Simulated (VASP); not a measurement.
# Nb in VASP: notebook, part 2 of 2

VASP 6.6.1.

## 4. Single point, PBE, collinear spin, typed start

This run uses another cell than the first one, of 114.52 Å³/atom, 1.244 times its volume.

File INCAR:

```
PREC = Accurate ; ENCUT = 520
EDIFF = 1E-6 ; ISMEAR = -1
SIGMA = 0.1 ; LREAL = False
LASPH = True ; NELM = 150
ALGO = Normal ; ISIF = 2
LWAVE = False ; LCHARG = False
ISPIN = 2 ; MAGMOM = 1
LORBIT = 11 ; LMAXMIX = 4
GGA = PE ; NBANDS = 16
```

File KPOINTS:

```
Automatic mesh
0
Gamma
  8 8 1
```

File POSCAR:

```
Nb
1.0
    3.0733047200      0.0000000000      0.0000000000
   -1.5366523600      2.6615602000      0.0000000000
    0.0000000000      0.0000000000     14.0000000000
Nb
1
Direct
    0.0000000000      0.0000000000      0.5000000000
```

Potentials or basis: VASP PAW PBE potentials, release 64 (Nb_sv).

Command:

```
> cat potpaw_PBE.64/Nb_sv/POTCAR > POTCAR
> mpirun -np 1 vasp_std > vasp.out
```

OUTCAR:

```text
PREC = Accurate
   ENCUT = 520
   EDIFF = 1E-6
   ISMEAR = -1
   LREAL = False
   LASPH = True
   NELM = 150
   ISIF = 2
   ISPIN = 2
   LORBIT = 11
   GGA = PE

 ion  position               nearest neighbor table
   1  0.000  0.000  0.500-

  LATTYP: Found a hexagonal cell.
 ALAT       =     3.0733047200
 C/A-ratio  =     4.5553569449

  Lattice vectors:

 A1 = (   3.0733047200,   0.0000000000,   0.0000000000)
 A2 = (  -1.5366523600,   2.6615602000,   0.0000000000)
 A3 = (   0.0000000000,   0.0000000000,  14.0000000000)

Analysis of symmetry for initial positions (statically):
=====================================================================
 Subroutine PRICEL returns:
 Original cell was already a primitive cell.

 Routine SETGRP: Setting up the symmetry group for a
 hexagonal supercell.

 Subroutine GETGRP returns: Found 24 space group operations
 (whereof 24 operations were pure point group operations)
 out of a pool of 24 trial point group operations.

The static configuration has the point symmetry D_6h.

Analysis of symmetry for dynamics (positions and initial velocities):
=====================================================================
 Subroutine PRICEL returns:
 Original cell was already a primitive cell.

 Routine SETGRP: Setting up the symmetry group for a
 hexagonal supercell.

 Subroutine GETGRP returns: Found 24 space group operations
 (whereof 24 operations were pure point group operations)
 out of a pool of 24 trial point group operations.

The dynamic configuration has the point symmetry D_6h.

Analysis of structural, dynamic, and magnetic symmetry:
=====================================================================
 Subroutine PRICEL returns:
 Original cell was already a primitive cell.

 Routine SETGRP: Setting up the symmetry group for a
 hexagonal supercell.

 Subroutine GETGRP returns: Found 24 space group operations
 (whereof 24 operations were pure point group operations)
 out of a pool of 24 trial point group operations.

[... 122 lines left out ...]

 Free energy of the ion-electron system (eV)
  ---------------------------------------------------
  ext. energy  EPLUGINS =         0.00000000
  ---------------------------------------------------
  free energy    TOTEN  =        -7.38679591 eV

  energy without entropy =       -7.32098305  energy(sigma->0) =       -7.35388948

 E-fermi :  -1.8543     XC(G=0):  -3.4870

 val. band max:       -1.8889687160   @ k =   0.1250   0.1250   0.0000
 cond. band min:      -1.6420056601   @ k =   0.1250   0.0000   0.0000
 fundamental gap:      0.2469630559
 Fermi energy:        -1.8542872623

 spin component 1

 k-point     1 :       0.0000    0.0000    0.0000
  band No.  band energies     occupation
      1     -57.0687      1.00000
      2     -33.3308      1.00000
      3     -32.5759      1.00000
      4     -32.5759      1.00000
      5      -5.8088      1.00000
      6      -2.4670      0.99782
[... 166 lines left out ...]
      2     -33.2292      1.00000
      3     -33.1106      1.00000
      4     -32.9364      1.00000
      5      -2.7311      0.99984
      6      -2.4731      0.99795
[... 8 lines left out ...]
     15       8.3560      0.00000
     16       8.6924      0.00000
 Fermi energy:        -1.8542872623

 spin component 2

 k-point     1 :       0.0000    0.0000    0.0000
  band No.  band energies     occupation
      1     -57.0686      1.00000
      2     -33.3308      1.00000
      3     -32.5758      1.00000
      4     -32.5758      1.00000
      5      -5.8086      1.00000
      6      -2.4671      0.99782
[... 167 lines left out ...]
      3     -33.1105      1.00000
      4     -32.9363      1.00000
      5      -2.7309      0.99984
      6      -2.4730      0.99795
[... 8 lines left out ...]
     15       8.3800      0.00000
     16       8.7314      0.00000

------------------------ aborting loop because EDIFF is reached ----------------------------------------

  FORCE on cell =-STRESS in cart. coord.  units (eV):
  Direction    XX          YY          ZZ          XY          YZ          ZX
  --------------------------------------------------------------------------------------
  -------------------------------------------------------------------------------------
  Total       -5.1530814     -5.1530823     -0.0135432      0.0000000     -0.0000000      0.0000000
  in kB      -72.0954124    -72.0954253     -0.1894788      0.0000000     -0.0000000      0.0000000
  external PRESSURE =     -48.1267722 kB  Pullay stress =       0.0000000 kB

 VOLUME and BASIS-vectors are now :
 -----------------------------------------------------------------------------
  energy-cutoff  :      520.00
  volume of cell :      114.52
      direct lattice vectors                 reciprocal lattice vectors
     3.073304720  0.000000000  0.000000000     0.325382639  0.187859737  0.000000000
    -1.536652360  2.661560200  0.000000000     0.000000000  0.375719475  0.000000000
     0.000000000  0.000000000 14.000000000     0.000000000  0.000000000  0.071428571

 POSITION                                       TOTAL-FORCE (eV/Angst)
 -----------------------------------------------------------------------------------
      0.00000      0.00000      7.00000         0.000000      0.000000      0.000000
 -----------------------------------------------------------------------------------
    total drift:                                0.000000     -0.000000      0.000000

  FREE ENERGIE OF THE ION-ELECTRON SYSTEM (eV)
  ---------------------------------------------------
  free  energy   TOTEN  =        -7.3867959080 eV

  energy  without entropy=       -7.3209830518  energy(sigma->0) =       -7.35388948

 total charge

# of ion       s       p       d       tot
------------------------------------------
    1        2.201   5.932   2.332  10.465

 magnetization (x)

# of ion       s       p       d       tot
------------------------------------------
    1       -0.000   0.000   0.000   0.000
```

stdout:

```text
POSCAR found type information on POSCAR Nb
 POSCAR found :  1 types and       1 ions
 scaLAPACK will be used
 LDA part: xc-table for (Slater+PW92), standard interpolation
 POSCAR, INCAR and KPOINTS ok, starting setup
 FFT: planning ... GRIDC
 FFT: planning ... GRID_SOFT
 FFT: planning ... GRID
 WAVECAR not read
 entering main loop
```

Run time: 71 s. Hardware: 1 thread of Intel Xeon Platinum 8488C (Sapphire Rapids), shared host; peak memory 0.28 GiB.

Results:

| Property | Result |
| --- | --- |
| Free energy | -7.3868 eV |
| Band gap on the k mesh | none (metal or under the smearing width) |
| Net moment | 0.00 μB per cell |
| Valence electrons inside the program's atomic spheres | Nb 10.46 |

Levels at points of the mesh, in eV from the Fermi level:
Spin up:
```
           k point  band 2  band 3  band 4  band 5  band 6  band 7  band 8  band 9  band 10  band 11
(0.00, 0.00, 0.00)  -31.48  -30.72  -30.72   -3.95   -0.61    0.55    0.55    0.74     2.49     2.49
(0.50, 0.00, 0.00)  -31.38  -31.37  -30.88   -2.34   -1.21    1.13    1.78    2.45     4.20     6.00
```
Spin down:
```csv
k point,band 4,band 5,band 6,band 7,band 8,band 9
"(0.00, 0.00, 0.00)",-30.72,-3.95,-0.61,0.55,0.55,0.74
"(0.50, 0.00, 0.00)",-30.88,-2.34,-1.21,1.13,1.78,2.45
```

## 5. The runs side by side

```csv
spin,cell,gap on the mesh (eV),moment (μB)
off,"P6/mmm, 92.02 Å³/atom",none,-
"collinear, typed start","P6/mmm, 96.11 Å³/atom",none,0.00
"collinear, typed start","P6/mmm, 114.52 Å³/atom",none,0.00
```

Alike in all rows: task single point; level PBE; potentials or basis VASP PAW PBE potentials, release 64 (Nb_sv); k mesh 8 × 8 × 1; cutoff (eV) 520; smearing fermi-dirac 0.1 eV.

Every run on the cell as given and a fine mesh finds a metal.

Total energies depend on the potentials used, so only differences within one code and one set of settings carry meaning.
